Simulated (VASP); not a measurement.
VASP ran on this input.

**KPOINTS**
```
Automatic mesh
0
Gamma
12 12 6
0 0 0
```

INCAR:
```
NSW = 30   ! most ionic steps
ISMEAR = 1
GGA = PE   ! PBE
ENCUT = 480
LASPH = .TRUE.   ! aspherical one-centre terms
ISIF = 2   ! forces and stress, cell fixed
LCHARG = .FALSE.
ALGO = Normal
NELM = 100   ! most electronic steps
LMAXMIX = 4   ! l cut-off of mixed one-centre charges
SIGMA = 0.1   ! width (eV)
SYSTEM = Tl
LWAVE = .FALSE.
LREAL = .FALSE.   ! projection in real space or not
PREC = Accurate
EDIFFG = -0.01   ! ionic stop
IBRION = 2   ! conjugate gradients
EDIFF = 1E-7
```

**POSCAR**
```
Tl
1
    1.7916703809    -3.1032642442    -0.0358334076
    1.7916703809     3.1032642442    -0.0358334076
   -0.1127794669     0.0000000000     5.6389733428
Tl
2
Direct
  0.3333330000   0.6666670000   0.2500000000
  0.6666670000   0.3333330000   0.7500000000
```

POTCAR, in this order: Tl_d (PBE.64 set). Program: vasp_std.

**Question.** Write an equivalent input for the unnamed code.

**Answer.** One equivalent input (not run):
Unnamed-code input:
```yaml
crystal:
  lattice:
    - [1.7916704, -3.1032642, -0.0358334]
    - [1.7916704, 3.1032642, -0.0358334]
    - [-0.1127795, 0.0000000, 5.6389733]
  atoms:
    - { symbol: Tl, position: [0.3333330, 0.6666670, 0.2500000] }
    - { symbol: Tl, position: [0.6666670, 0.3333330, 0.7500000] }
kpoints:
  mp_grid: { grid: [12, 12, 6] }
hamiltonian:
  xc: pbe
  pseudopotentials: { kind: paw }
scf:
  occupations: { method: methfessel_paxton, width: 0.1 }
  max_iter: 100
relax:
  max_steps: 30
  f_tol: 0.01
output: { forces: true, stress: true, eigenvalues: true }
```
Limits of the translation: each code has its own PAW files, so the cut-off isn't converted (ENCUT is set for VASP's; basis.ecutwfc is left out, and the unnamed code then takes the one that its files recommend); the unnamed code stops its SCF on the density residual and VASP on the energy change (EDIFF).

The compound is Tl in the hcp structure. This cell was strained or had an atom moved on purpose.
